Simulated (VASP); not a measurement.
Computed with AM05 GGA, VASP's PBE PAW potentials (set 64) (plane waves; VASP).

Input for VASP

File KPOINTS:
```
K-points
0
Gamma
 6 6 6
```

INCAR:
```
SYSTEM=TlCl
PREC=Accurate; ENCUT=520; LREAL=.FALSE.
LASPH=.TRUE.
EDIFF=1E-6; NELM=100; ALGO=Normal
LMAXMIX=4
ISMEAR=0; SIGMA=0.05
GGA=AM
IBRION=2; NSW=60; ISIF=3
EDIFFG=-0.01
LWAVE=.FALSE.; LCHARG=.FALSE.
```

File POSCAR:
```
TlCl
1
    3.8400000000     0.0000000000     0.0000000000
    0.0000000000     3.8400000000     0.0000000000
    0.0000000000     0.0000000000     3.8400000000
Tl Cl
1 1
Direct
  0.0000000000   0.0000000000   0.0000000000
  0.5000000000   0.5000000000   0.5000000000
```

POTCAR, in this order: Tl_d Cl (PBE.64 set). Program: vasp_std.

Unless said otherwise, spin-orbit coupling is left out, though it shifts the bands of the heavy elements here.

Q: What does the run give for the energy per atom (σ→0), volume per atom, band gap (on the k-mesh)?

A: 
| Quantity | Value |
|---|---|
| energy per atom (σ→0) | -2.989 eV/atom |
| band gap (on the k-mesh) | 2.01 eV |
| volume per atom | 27.86 Å³/atom |

**OSZICAR**
```
...
       N       E                     dE             d eps       ncg     rms          rms(c)
DAV:   1    -0.598629032199E+01   -0.78279E-02   -0.14641E-01   560   0.333E+00    0.515E-01
DAV:   2    -0.597955004947E+01    0.67403E-02   -0.14216E-02   560   0.951E-01    0.157E-01
DAV:   3    -0.597866484486E+01    0.88520E-03   -0.32921E-03   560   0.479E-01    0.120E-01
DAV:   4    -0.597864547712E+01    0.19368E-04   -0.98219E-05   622   0.796E-02    0.338E-02
DAV:   5    -0.597864398013E+01    0.14970E-05   -0.17227E-05   608   0.295E-02    0.858E-03
DAV:   6    -0.597864421971E+01   -0.23957E-06   -0.13436E-06   476   0.882E-03
   3 F= -.59786442E+01 E0= -.59786442E+01  d E =-.111159E-02
```

The compound is TlCl in the CsCl type structure. This run relaxes it. Symmetry was kept, so distortions that lower it aren't found.
